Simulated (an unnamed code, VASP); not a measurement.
# Two plane-wave programs on BaNaPt

The input INCAR:

```
ALGO = Fast
EDIFF = 1E-6
ENCUT = 520
GGA = PE
ISIF = 2
ISMEAR = -1
LASPH = T
LCHARG = F
LREAL = F
LWAVE = F
NBANDS = 50
NELM = 100
PREC = Accurate
SIGMA = 0.1
```

The input KPOINTS:

```
k-points
0
Gamma
  5 5 7
```

POSCAR

```
BaNaPt
1.0
    3.9222850000      6.7935960000      0.0000000000
   -3.9222850000      6.7935960000      0.0000000000
    0.0000000000      0.0000000000      4.6198000000
Ba Pt Na
3 3 3
Direct
    0.5852500000      0.4147500000      0.5000000000
    0.4147500000      0.0000000000      0.5000000000
    0.0000000000      0.5852500000      0.5000000000
    0.3333300000      0.3333400000      0.0000000000
    0.6666700000      0.6666600000      0.0000000000
    0.0000000000      0.0000000000      0.5000000000
    0.2380000000      0.7620000000      0.0000000000
    0.7620000000      0.0000000000      0.0000000000
    0.0000000000      0.2380000000      0.0000000000
```

Input for the unnamed code:

```yaml
crystal:
  lattice:
    - [3.922285, 6.793596, 0.0]
    - [-3.922285, 6.793596, 0.0]
    - [0.0, 0.0, 4.6198]
  atoms:
    - { symbol: Ba, position: [0.58525, 0.41475, 0.5] }
    - { symbol: Ba, position: [0.41475, 0.0, 0.5] }
    - { symbol: Ba, position: [0.0, 0.58525, 0.5] }
    - { symbol: Pt, position: [0.33333, 0.33334, 0.0] }
    - { symbol: Pt, position: [0.66667, 0.66666, 0.0] }
    - { symbol: Na, position: [0.238, 0.762, 0.0] }
    - { symbol: Na, position: [0.762, 0.0, 0.0] }
    - { symbol: Na, position: [0.0, 0.238, 0.0] }
    - { symbol: Pt, position: [0.0, 0.0, 0.5] }
  symmetry: { tolerance: 0.0003 }
kpoints:
  mp_grid: { grid: [5, 5, 7], shift: [0, 0, 0] }
  band_path:
    path:
      - [0.0, 0.0, 0.0]
      - [0.5, 0.5, 0.0]
      - [0.33333333, 0.66666667, 0.0]
      - [0.0, 0.0, 0.0]
      - [0.0, 0.0, 0.5]
      - [0.5, 0.5, 0.5]
      - [0.33333333, 0.66666667, 0.5]
      - [0.0, 0.0, 0.5]
      - [0.5, 0.5, 0.5]
      - [0.5, 0.5, 0.0]
      - [0.33333333, 0.66666667, 0.5]
    npoints: 6
magnetization:
  spin_polarized: false
scf:
  occupations: { method: fermi_dirac }
  lower_state_search: "off"
  max_iter: 200
hamiltonian:
  pseudopotentials: { kind: paw }
  xc: pbe
basis:
  ecutwfc: 420
  fft_grid_basis: typed
output:
  forces: true
  stress: true
  eigenvalues: true
  bader: true
  populations: true
  elf: true
  write_potential: true
  volumetric_format: npy
  dos:
    e_range: [-12, 8]
    de: 0.05
    projected: { site_lists: { Ba: [Ba], Na: [Na], Pt: [Pt] } }
checkpoint:
  read: saved_state
```

Alike in both runs: task single point; functional PBE; k mesh 5 × 5 × 7; no spin polarisation.

|  | VASP | unnamed code |
| --- | --- | --- |
| version | VASP 6.6.1 | unnamed code |
| potentials or method | VASP PAW PBE potentials, release 64 (Ba_sv, Pt, Na_pv) | PAW plane waves |
| plane-wave cutoff (eV) | 520 | 420 |
| occupations | fermi-dirac, width 0.1 eV | fermi-dirac |
| valence electrons in the cell | 81 | 111 |

|  | VASP | unnamed code | unnamed code less VASP |
| --- | --- | --- | --- |
| pressure (GPa) | 2.4 | 1.8 | -0.56 |
| largest component of the traceless stress (GPa) | 0.27 | 0.32 | +0.043 |
| rms of the force components (eV/Å) | 0.014 | 0.016 | +0.0020 |

The two sets of potentials don't hold the same shells in valence. The unnamed code warned: «structure_snapped_to_symmetry».

Spin-orbit coupling is left out, which matters for the levels of Ba, Pt.
